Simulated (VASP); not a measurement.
Method: PBEsol GGA, VASP's PBE PAW potentials (set 64) (plane waves; VASP).

VASP ran on this input.

### INCAR
```
# general
SYSTEM  = TmS
PREC    = Accurate
ENCUT   = 400   # plane-wave cut-off (eV)
LREAL   = .False.   # projection in real space or not
LASPH   = .True.   # aspherical one-centre terms

# electronic loop
EDIFF   = 1E-6   # SCF stop (eV)
NELM    = 100   # most electronic steps
ALGO    = Normal   # blocked Davidson
LMAXMIX = 6   # l cut-off of mixed one-centre charges

# smearing
ISMEAR  = 1   # Methfessel-Paxton
SIGMA   = 0.1   # width (eV)

# functional
GGA     = PS

# ions
IBRION  = 2   # conjugate gradients
NSW     = 60
ISIF    = 3   # ions, shape and volume
EDIFFG  = -0.01

# output
LWAVE   = .False.
LCHARG  = .False.
```

File KPOINTS:
```
Automatic mesh
0
Gamma
11 11 11
0 0 0
```

**POSCAR**
```
TmS
1.0
  0.0000000000   2.7033750000   2.7033750000
  2.7033750000   0.0000000000   2.7033750000
  2.7033750000   2.7033750000   0.0000000000
Tm S
1 1
Cart
  2.7033750000   2.7033750000   2.7033750000
  0.0000000000   0.0000000000   0.0000000000
```

POTCAR, in this order: Tm_3 S (PBE.64 set). Program: vasp_std.

The 4f electrons are frozen in the core of the lanthanide potential, so 4f levels, which can set the real gap, and their magnetism are missing. Energy and stress use the plane-wave basis of the starting cell.

Q: Predict the energy per atom (σ→0), volume per atom, band gap (on the k-mesh).

A: 
- energy per atom (σ→0) = -6700 meV/atom
- band gap (on the k-mesh) = none (metal, semimetal or under 0.01 eV)
- volume per atom = 19.25 Å^3/atom

OSZICAR:
```
...
DAV:   1    -0.134300696037E+02   -0.38442E-01   -0.65723E-01  1771   0.916E+00    0.182E+00
DAV:   2    -0.134071549463E+02    0.22915E-01   -0.30353E-02  1887   0.152E+00    0.822E-01
DAV:   3    -0.133999995709E+02    0.71554E-02   -0.16411E-02  1902   0.133E+00    0.332E-01
DAV:   4    -0.133998097686E+02    0.18980E-03   -0.53814E-04  2012   0.312E-01    0.193E-01
DAV:   5    -0.133997980573E+02    0.11711E-04   -0.85643E-05  1720   0.112E-01    0.407E-02
DAV:   6    -0.133997968809E+02    0.11764E-05   -0.41175E-06  1481   0.181E-02    0.539E-03
DAV:   7    -0.133997968272E+02    0.53676E-07   -0.29126E-07   967   0.680E-03
   3 F= -.13399797E+02 E0= -.13399902E+02  d E =-.908748E-02
```

The structure comes from a computed database's TmS entry (Fm-3m); how it stands against other phases isn't given here. This run relaxes it. Symmetry was kept, so distortions that lower it aren't found. The electron count is odd and the run is not spin-polarised, which forces a metal.
